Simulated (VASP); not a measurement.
Level of theory: rev-vdW-DF2, VASP's PBE PAW potentials (set 64) (plane waves; VASP).

Input for VASP

**INCAR**
```
! general
SYSTEM  =Mg
PREC    =Accurate
ENCUT   =520   ! plane-wave cut-off (eV)
LREAL   =.False.
LASPH   =.True.
ICHARG  =11

! electronic loop
EDIFF   =1E-7
NELM    =100
ALGO    =Normal   ! blocked Davidson

! smearing
ISMEAR  =0   ! Gaussian
SIGMA   =0.05   ! width (eV)

! functional
GGA     =MK
LUSE_VDW=.True.
AGGAC   =0.0
PARAM1  =0.1234568
PARAM2  =0.7114
ZAB_VDW =-1.8867

! output
LWAVE   =.False.
LCHARG  =.False.
LORBIT  =11   ! lm-projected
```

**KPOINTS**
```
k-points along high-symmetry lines
10
Line-mode
Reciprocal
  0.000000   0.000000   0.000000 ! GAMMA
 -0.000000   0.500000   0.000000 ! M

 -0.000000   0.500000   0.000000 ! M
 -0.333333   0.666667   0.000000 ! K

 -0.333333   0.666667   0.000000 ! K
  0.000000   0.000000   0.000000 ! GAMMA

  0.000000   0.000000   0.000000 ! GAMMA
  0.000000   0.000000   0.500000 ! A

  0.000000   0.000000   0.500000 ! A
 -0.000000   0.500000   0.500000 ! L

 -0.000000   0.500000   0.500000 ! L
 -0.333333   0.666667   0.500000 ! H

 -0.333333   0.666667   0.500000 ! H
  0.000000   0.000000   0.500000 ! A

 -0.000000   0.500000   0.500000 ! L
 -0.000000   0.500000   0.000000 ! M

 -0.333333   0.666667   0.500000 ! H
 -0.333333   0.666667   0.000000 ! K
```

**POSCAR**
```
Mg
1
    1.6001748638    -2.7715846148     0.0000000000
    1.6001748638     2.7715846148     0.0000000000
    0.0000000000     0.0000000000     5.0967270167
Mg
2
Direct
  0.3333330000   0.6666670000   0.2500000000
  0.6666670000   0.3333330000   0.7500000000
```

POTCAR, in this order: Mg (PBE.64 set). Program: vasp_std. Read from the step before: CHGCAR.

Output of the run:

**OUTCAR**
```
 ion  position               nearest neighbor table
   1  0.333  0.667  0.250-   2 3.15   2 3.15   2 3.15   2 3.15   2 3.15   2 3.15
   2  0.667  0.333  0.750-   1 3.15   1 3.15   1 3.15   1 3.15   1 3.15   1 3.15
  LATTYP: Found a hexagonal cell.
 ALAT       =     3.2003501171
 C/A-ratio  =     1.5925529490
 Subroutine PRICEL returns:
 Original cell was already a primitive cell.
 Subroutine GETGRP returns: Found 24 space group operations
The static configuration has the point symmetry D_3d.
 The point group associated with its full space group is D_6h.
The dynamic configuration has the point symmetry D_3d.
 Subroutine INISYM returns: Found 24 space group operations
   k-points           NKPTS =     90   k-points in BZ     NKDIM =     90   number of bands    NBANDS=      6
   number of dos      NEDOS =    301   number of ions     NIONS =      2
   total plane-waves  NPLWV =  23040
   dimension x,y,z NGX =    24 NGY =   24 NGZ =   40
   dimension x,y,z NGXF=    48 NGYF=   48 NGZF=   80
   ions per type =               2
   PREC   = accura    normal or accurate (medium, high low for compatibility)
   ISTART =      0    job   : 0-new  1-cont  2-samecut
   ICHARG =     11    charge: 1-file 2-atom 10-const
   ISPIN  =      1    spin polarized calculation?
   LNONCOLLINEAR =      F non collinear calculations
   LSORBIT =      F    spin-orbit coupling
...
```

OSZICAR:
```
       N       E                     dE             d eps       ncg     rms          rms(c)
DAV:   1     0.312977737034E+01    0.31298E+01   -0.13082E+03  1080   0.466E+02
DAV:   2     0.173391283752E+00   -0.29564E+01   -0.26612E+01  1428   0.278E+01
DAV:   3     0.148542508806E+00   -0.24849E-01   -0.24829E-01  1542   0.322E+00
DAV:   4     0.148487668684E+00   -0.54840E-04   -0.54839E-04  1470   0.129E-01
DAV:   5     0.148487331608E+00   -0.33708E-06   -0.33693E-06  1500   0.813E-03
DAV:   6     0.148487327370E+00   -0.42374E-08   -0.42744E-08  1506   0.727E-04
   1 F= 0.14848733E+00 E0= 0.14958245E+00  d E =-.219024E-02
```

OUTCAR:
```
 val. band max:        2.2846822735   @ k =  -0.0741   0.5370   0.5000

 cond. band min:       2.2973827838   @ k =  -0.1111   0.2222   0.0000



 k-point     1 :       0.0000    0.0000    0.0000
  band No.  band energies     occupation
      1      -4.3144      2.00000
      2       1.0864      2.00000
      3       1.6047      2.00000
      4      13.4945      0.00000
      5      13.5068      0.00000
      6      13.5628      0.00000

 k-point     2 :       0.0000    0.0556    0.0000
  band No.  band energies     occupation
      1      -4.2538      2.00000
      2       1.1415      2.00000
      3       1.6634      2.00000
      4      12.0746      0.00000
      5      12.6669      0.00000
      6      13.4824      0.00000

 k-point     3 :       0.0000    0.1111    0.0000
  band No.  band energies     occupation
      1      -4.0723      2.00000
      2       1.3069      2.00000
      3       1.8386      2.00000
      4      10.3765      0.00000
      5      11.9054      0.00000
      6      12.7450      0.00000

 k-point     4 :       0.0000    0.1667    0.0000
  band No.  band energies     occupation
      1      -3.7705      2.00000
      2       1.5827      2.00000
      3       2.1268      2.00000
      4       8.7151      0.00000
      5      11.2456      0.00000
      6      11.9352      0.00000

 k-point     5 :       0.0000    0.2222    0.0000
  band No.  band energies     occupation
      1      -3.3497      2.00000
      2       1.9690      2.00000
      3       2.5193      0.00000
      4       7.1409      0.00000
      5      10.6880      0.00000
      6      11.1064      0.00000

 k-point     6 :       0.0000    0.2778    0.0000
  band No.  band energies     occupation
      1      -2.8114      2.00000
      2       2.4660      0.00000
      3       2.9881      0.00000
      4       5.6922      0.00000
      5      10.2298      0.00000
      6      10.2328      0.00000

...
```

The density is held fixed in this step, so its total energy and stress have no physical meaning. Mg is a metal: the "val. band max" and "cond. band min" in the log are only the highest filled and lowest empty levels at the sampled points, not the edges of a gap. The occupations follow from a Fermi level set on the path's points alone, not on a full mesh.

The compound is Mg in the hcp structure. It was relaxed first. The resulting c/a ratio of 1.593 is clearly below the measured one, which is close to ideal packing. As the k-mesh of the relaxation isn't shown, this shouldn't be put down to the functional.
